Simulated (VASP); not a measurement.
Level of theory: PBE GGA, VASP's PBE PAW potentials (set 64) (plane waves; VASP).

A VASP calculation is set up with these files.

KPOINTS:
```
Automatic mesh
0
Gamma
14 14 8
0.5 0.5 0.5
```

File POSCAR:
```
Lu
1
    3.5764500000     0.0000000000     0.0000000000
   -1.7882250000     3.0972970000     0.0000000000
    0.0000000000     0.0000000000     5.5364850000
Lu
2
Direct
  0.3333330000   0.6666670000   0.2500000000
  0.6666670000   0.3333330000   0.7500000000
```

### INCAR
```
SYSTEM = Lu
PREC = Accurate; ENCUT = 300; LREAL = .FALSE.
LASPH = .TRUE.
EDIFF = 1E-6; NELM = 100; ALGO = Normal
LMAXMIX = 6
ISMEAR = 0; SIGMA = 0.05
GGA = PE
ISIF = 2
LWAVE = .FALSE.; LCHARG = .FALSE.
```

POTCAR, in this order: Lu_3 (PBE.64 set). Program: vasp_std.

What VASP printed:

OUTCAR:
```
 ion  position               nearest neighbor table
   1  0.333  0.667  0.250-   2 3.45   2 3.45   2 3.45   2 3.45   2 3.45   2 3.45
   2  0.667  0.333  0.750-   1 3.45   1 3.45   1 3.45   1 3.45   1 3.45   1 3.45
  LATTYP: Found a hexagonal cell.
 ALAT       =     3.5764500000
 C/A-ratio  =     1.5480392568
 Subroutine PRICEL returns:
 Original cell was already a primitive cell.
 Subroutine GETGRP returns: Found 24 space group operations
The static configuration has the point symmetry D_3d.
 The point group associated with its full space group is D_6h.
The dynamic configuration has the point symmetry D_3d.
 Subroutine INISYM returns: Found 24 space group operations
 Subroutine IBZKPT returns following result:
 Found    224 irreducible k-points:

 Following reciprocal coordinates:
            Coordinates               Weight
  0.035714  0.035714  0.062500     12.000000
  0.107143  0.035714  0.062500     24.000000
  0.178571  0.035714  0.062500     24.000000
  0.250000  0.035714  0.062500     24.000000
  0.321429  0.035714  0.062500     24.000000
  0.392857  0.035714  0.062500     24.000000
  0.464286  0.035714  0.062500     24.000000
...
```

### OSZICAR
```
       N       E                     dE             d eps       ncg     rms          rms(c)
DAV:   1     0.333462250739E+02    0.33346E+02   -0.71581E+03 10960   0.123E+03
DAV:   2    -0.692400554992E+01   -0.40270E+02   -0.39211E+02  9778   0.587E+02
DAV:   3    -0.879104534975E+01   -0.18670E+01   -0.17606E+01  9722   0.520E+01
DAV:   4    -0.890365309187E+01   -0.11261E+00   -0.10154E+00 10757   0.106E+01
DAV:   5    -0.890853340653E+01   -0.48803E-02   -0.47164E-02  9584   0.193E+00    0.243E+01
DAV:   6    -0.888953406472E+01    0.18999E-01   -0.39328E-02  9769   0.425E+00    0.145E+01
DAV:   7    -0.889308200450E+01   -0.35479E-02   -0.73902E-02  9421   0.562E+00    0.371E-01
DAV:   8    -0.889293034754E+01    0.15166E-03   -0.53387E-03  9729   0.979E-01    0.102E-01
DAV:   9    -0.889294410524E+01   -0.13758E-04   -0.21888E-04 10145   0.218E-01    0.328E-02
DAV:  10    -0.889293893170E+01    0.51735E-05   -0.24599E-05 10062   0.778E-02    0.368E-02
DAV:  11    -0.889293945096E+01   -0.51927E-06   -0.86993E-07  5852   0.171E-02
   1 F= -.88929395E+01 E0= -.88906678E+01  d E =-.454332E-02
```

File OUTCAR:
```
------------------------ aborting loop because EDIFF is reached ----------------------------------------
  FORCE on cell =-STRESS in cart. coord.  units (eV):
  Direction    XX          YY          ZZ          XY          YZ          ZX
  --------------------------------------------------------------------------------------
  Total       -0.7729175     -0.7729177     -0.6374994     -0.0000000      0.0000000      0.0000000
  in kB      -20.1917780    -20.1917838    -16.6541025     -0.0000000      0.0000000      0.0000000
  external PRESSURE =     -19.0125548 kB  Pullay stress =       0.0000000 kB
  volume of cell :       61.33
      direct lattice vectors                 reciprocal lattice vectors
     3.576450000  0.000000000  0.000000000     0.279606873  0.161431080  0.000000000
    -1.788225000  3.097297000  0.000000000     0.000000000  0.322862160  0.000000000
     0.000000000  0.000000000  5.536485000     0.000000000  0.000000000  0.180620014
 POSITION                                       TOTAL-FORCE (eV/Angst)
 -----------------------------------------------------------------------------------
     -0.00000      2.06487      1.38412         0.000000      0.000000      0.000000
      1.78823      1.03243      4.15236        -0.000000     -0.000000      0.000000
 -----------------------------------------------------------------------------------
    total drift:                               -0.000153      0.000088     -0.000042
  FREE ENERGIE OF THE ION-ELECTRON SYSTEM (eV)
  ---------------------------------------------------
  free  energy   TOTEN  =        -8.8929394510 eV

  energy  without entropy=       -8.8883961307  energy(sigma->0) =       -8.89066779
```
(Selected blocks of OUTCAR.)

The negative pressure means that the cell is stretched at this level and would shrink if relaxed. The Lu_3 potential keeps the filled 4f shell frozen in the core.

The structure comes from a computed database's Lu entry; how it stands against other phases isn't given here. The cell was not relaxed at this level.
